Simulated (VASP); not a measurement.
# S on Cd(0001): which site?, part 3 of 3

Which site of Cd(0001) does S prefer, and what does it do to the work function?

VASP 6.6.1, plane waves and PAW; the level of theory is named at each step.

So far. Step 12 (Potential and states with the adsorbate, site fcc …): The vacuum level lies 5.09 eV above the Fermi level at the upper face; the two faces differ by 1.45 eV, the step that the slab's dipole of 0.258 e·Å makes.

## (13) Relaxing the adsorbate, site hcp, largest residual force so far 0.033

Contents of INCAR:

```
SYSTEM = Cd12S
PREC = Normal
ENCUT = 320
EDIFF = 1E-05
NELM = 120
ISMEAR = 1
SIGMA = 0.15
LREAL = Auto
ALGO = Fast
GGA = RP
NBANDS = 93
LORBIT = 11
LWAVE = .FALSE.
LCHARG = .FALSE.
KPAR = 4
IBRION = 2
NSW = 50
ISIF = 2
EDIFFG = -0.03
POTIM = 0.4
MAXMIX = 40
IDIPOL = 3
LDIPOL = .TRUE.
DIPOL = 0.5 0.5 0.518
```

Contents of POSCAR:

```
Cd12S
1.0
    6.1193625834      0.0000000000      0.0000000000
    3.0596812917      5.2995234522      0.0000000000
    0.0000000000      0.0000000000     20.8655268963
Cd S
12 1
Selective dynamics
Direct
    0.0000000000      0.0000000000      0.3594445500  F F F
    0.5000000000      0.0000000000      0.3594445500  F F F
    0.0000000000      0.5000000000      0.3594445500  F F F
    0.5000000000      0.5000000000      0.3594445500  F F F
    0.8333333300      0.3333333300      0.5016713400  T T T
    0.3333333300      0.3333333300      0.5016713400  T T T
    0.8333333300      0.8333333300      0.5016713400  T T T
    0.3333333300      0.8333333300      0.5016713400  T T T
    0.0000000000      0.0000000000      0.6461360000  T T T
    0.5000000000      0.0000000000      0.6461360000  T T T
    0.0000000000      0.5000000000      0.6461360000  T T T
    0.5000000000      0.5000000000      0.6461360000  T T T
    0.3333333300      0.3333333300      0.7012508300  T T T
```

Contents of KPOINTS:

```
Automatic mesh
0
Gamma
6 6 1
0 0 0
```

PAW data sets: Cd and S (PBE family, release 64).

The run is started by

```console
$ mpirun -np 4 vasp_std
```

It took 14 min on 4 MPI ranks of AMD EPYC 7R43, shared host; peak memory 1.5 GiB.

The steps of the relaxation (22 of 32):

| step | energy less that of the first step (eV) | largest force (eV/Å) |
| --- | --- | --- |
| 1 | 0.0000 | 10.2549 |
| 2 | -2.9077 | 2.1926 |
| 4 | -3.1509 | 0.8501 |
| 5 | -3.2122 | 0.7322 |
| 7 | -3.3251 | 0.2316 |
| 8 | -3.3336 | 0.2130 |
| 10 | -3.3443 | 0.2122 |
| 11 | -3.3646 | 0.2158 |
| 13 | -3.4144 | 0.2285 |
| 14 | -3.4154 | 0.1807 |
| 16 | -3.4249 | 0.1240 |
| 17 | -3.4257 | 0.0930 |
| 19 | -3.4257 | 0.0940 |
| 20 | -3.4278 | 0.0628 |
| 22 | -3.4290 | 0.0585 |
| 23 | -3.4291 | 0.0671 |
| 25 | -3.4298 | 0.0480 |
| 26 | -3.4299 | 0.0440 |
| 28 | -3.4313 | 0.0322 |
| 29 | -3.4322 | 0.0353 |
| 31 | -3.4327 | 0.0505 |
| 32 | -3.4335 | 0.0286 |

The atoms that moved most (Å):

| atom | dx | dy | dz | length |
| --- | --- | --- | --- | --- |
| S13 | 0.000 | 0.000 | 0.649 | 0.649 |
| Cd9 | 0.000 | 0.000 | -0.448 | 0.448 |
| Cd10 | 0.000 | -0.103 | 0.063 | 0.121 |
| Cd11 | -0.090 | 0.052 | 0.063 | 0.121 |
| Cd12 | 0.090 | 0.052 | 0.063 | 0.121 |
| Cd7 | -0.011 | -0.007 | -0.075 | 0.076 |
| Cd5 | 0.000 | 0.013 | -0.075 | 0.076 |
| Cd8 | 0.011 | -0.007 | -0.075 | 0.076 |

Final coordinates:

```cif
data_structure
_symmetry_space_group_name_H-M 'P 1'
_symmetry_Int_Tables_number 1
_cell_length_a 6.1194
_cell_length_b 6.1194
_cell_length_c 20.8655
_cell_angle_alpha 90.000
_cell_angle_beta 90.000
_cell_angle_gamma 60.000
_cell_volume 676.66
loop_
_atom_site_label
_atom_site_type_symbol
_atom_site_fract_x
_atom_site_fract_y
_atom_site_fract_z
_atom_site_occupancy
Cd1 Cd 0.00000 0.00000 0.35944 1
Cd2 Cd 0.50000 0.00000 0.35944 1
Cd3 Cd 0.00000 0.50000 0.35944 1
Cd4 Cd 0.50000 0.50000 0.35944 1
Cd5 Cd 0.83208 0.33583 0.49808 1
Cd6 Cd 0.33333 0.33333 0.50520 1
Cd7 Cd 0.83208 0.83208 0.49808 1
Cd8 Cd 0.33583 0.83208 0.49808 1
Cd9 Cd 0.00000 0.00000 0.62466 1
Cd10 Cd 0.50976 0.98048 0.64917 1
Cd11 Cd 0.98048 0.50976 0.64917 1
Cd12 Cd 0.50976 0.50976 0.64917 1
S13 S 0.33333 0.33333 0.73236 1
```

The run ended after 32 ionic steps, 3.434 eV below its first step, once the forces on the free atoms met EDIFFG = -0.03.

## (14) Potential and states with the adsorbate, site hcp, largest residual force so far 0.033

Contents of INCAR:

```
SYSTEM = Cd12S
PREC = Normal
ENCUT = 320
EDIFF = 1E-06
NELM = 120
ISMEAR = 1
SIGMA = 0.15
LREAL = Auto
ALGO = Fast
GGA = RP
NBANDS = 93
LORBIT = 11
LWAVE = .FALSE.
LCHARG = .FALSE.
KPAR = 4
IDIPOL = 3
LDIPOL = .TRUE.
DIPOL = 0.5 0.5 0.519
LVHAR = .TRUE.
LVACPOTAV = .TRUE.
NEDOS = 1500
```

Contents of POSCAR:

```
Cd12S
1.0
    6.1193625834      0.0000000000      0.0000000000
    3.0596812917      5.2995234522      0.0000000000
    0.0000000000      0.0000000000     20.8655268963
Cd S
12 1
Selective dynamics
Direct
    0.0000000000      0.0000000000      0.3594445500  F F F
    0.5000000000      0.0000000000      0.3594445500  F F F
    0.0000000000      0.5000000000      0.3594445500  F F F
    0.5000000000      0.5000000000      0.3594445500  F F F
    0.8320825627      0.3358348647      0.4980804693  T T T
    0.3333333300      0.3333333300      0.5051967632  T T T
    0.8320825627      0.8320825627      0.4980804693  T T T
    0.3358348647      0.8320825627      0.4980804693  T T T
    0.0000000000      0.0000000000      0.6246634249  T T T
    0.5097620478      0.9804759044      0.6491732642  T T T
    0.9804759044      0.5097620478      0.6491732642  T T T
    0.5097620478      0.5097620478      0.6491732642  T T T
    0.3333333300      0.3333333300      0.7323617677  T T T
```

KPOINTS is that of step 13.

The run is started by

```console
$ mpirun -np 4 vasp_std
```

Elapsed: 94 s, on 4 MPI ranks; peak memory 1.2 GiB; 6.2 min of CPU time.

The planar average of the electrostatic potential oscillates, so the rows of the table below give means over windows of 1 Å about each position, cut where the curve ends. Its maxima inside the range that stand out by 2 % of the span (Å: eV): 9.0: 1.54, 11.8: 1.55, 14.7: 0.0355. Its minima: 7.5: -6.19, 10.4: -6.24, 13.4: -5.85, 15.2: -0.973.

Zero at the Fermi level. Planar average of the electrostatic potential against height; means over each step:

| height (Å) | planar average of the electrostatic potential (eV) |
| --- | --- |
| 0 | 4.51 |
| 1 | 3.69 |
| 2 | 3.66 |
| 3 | 3.66 |
| 4 | 3.65 |
| 5 | 3.53 |
| 6 | 2.24 |
| 7 | -3.96 |
| 8 | -4.06 |
| 9 | 0.808 |
| 10 | -4.43 |
| 11 | -3.63 |
| 12 | 0.847 |
| 13 | -4.21 |
| 14 | -3.43 |
| 15 | -0.491 |
| 16 | 2.95 |
| 17 | 4.94 |
| 18 | 5.04 |
| 19 | 5.05 |
| 20 | 5.05 |

The map of layer states is cut here 0.5 eV above the Fermi level, so it leaves out the states above that.

At the end the adsorbate's closest contact with the slab is S-Cd at 2.55 Å, 1.87 Å to the side of the slab's atom, and its lowest atom lies 1.74 Å above the highest atom of the slab.

The vacuum level lies 5.04 eV above the Fermi level at the upper face; the two faces differ by 1.39 eV, the step that the slab's dipole of 0.248 e·Å makes.

VASP counts the dipole in electrons times Å, so a positive number points the physical dipole along −c.

The program found no field-free point at its default tolerance, but its printed level agrees with the flat part of the planar average.

On this mesh the fine structure of the density of states is sampling noise, and high empty states may be cut by the number of bands.

## (15) The sites side by side

This step: adsorption sites, RPBE; plane waves and PAW (VASP 6.6.1).

No new run; the numbers come from the runs before.

The site's symmetry is kept, so a site may be a saddle point. All sites:

| site | adsorption energy (eV) | height over the top layer (Å) | shortest distance to the metal (Å) | bond in the molecule (Å) | change of the work function (eV) | sideways move (Å) |
| --- | --- | --- | --- | --- | --- | --- |
| ontop | 0.1929 | 1.26 | 2.547 | - | 0.3618 | 0 |
| bridge | -0.5052 | 1.813 | 2.481 | - | 1.118 | 0.63 |
| fcc | -0.4068 | 1.895 | 2.554 | - | 1.298 | 0 |
| hcp | -0.4744 | 1.864 | 2.551 | - | 1.247 | 0 |

Each adsorption energy is the energy with the adsorbate less the clean slab (-3.669 eV) and the reference (-3.918 eV, an eighth of S8).

## (16) Outcome

* ontop start: 0.19 eV
* bridge start, slid off: -0.51 eV
* fcc start: -0.41 eV
* hcp start: -0.47 eV

**Reading.** Among the starts that kept their site, S is lowest at the hcp site of Cd(0001), at -0.47 eV against an eighth of S8; fcc lies 0.07 eV higher and ontop lies 0.67 eV higher. The bridge start slid 0.63 Å sideways and ended at -0.51 eV, so that site is no minimum and its row belongs to another place. At that site the work function rises by 1.25 eV from 3.80 eV. The bare lower face moves by -0.16 eV too, a measure of how thin the slab is. The clean slab ran with reciprocal-space projectors and the cells with the adsorbate with LREAL = Auto, which leaves a small offset in these differences. Symmetry was kept, so any start that stayed on its site may sit on a saddle point. The slab is thin, and zero-point and thermal parts are left out. A relaxation stopped short of its threshold, at a residual force of 0.03 eV/Å, so the energy of that state, where it is used, is an upper bound.

[Lines on the potential files, build, host, timing and source positions are cut from VASP's logs without a mark.]

[Logs are printed without paths, hosts, clocks, repeated set-up lines and the standing remarks that a program may print on its own settings, such as how far it seeks lower states.]

[Hosts, paths, dates, database ids (printed as entryN), source tags and the programs' standing remarks are cut or masked in the printed files.]

[Runs that stopped without an error message from VASP are left out.]

[In band tables of VASP the shares of atoms and orbitals are scaled to a sum of 1 inside the atoms' spheres.]
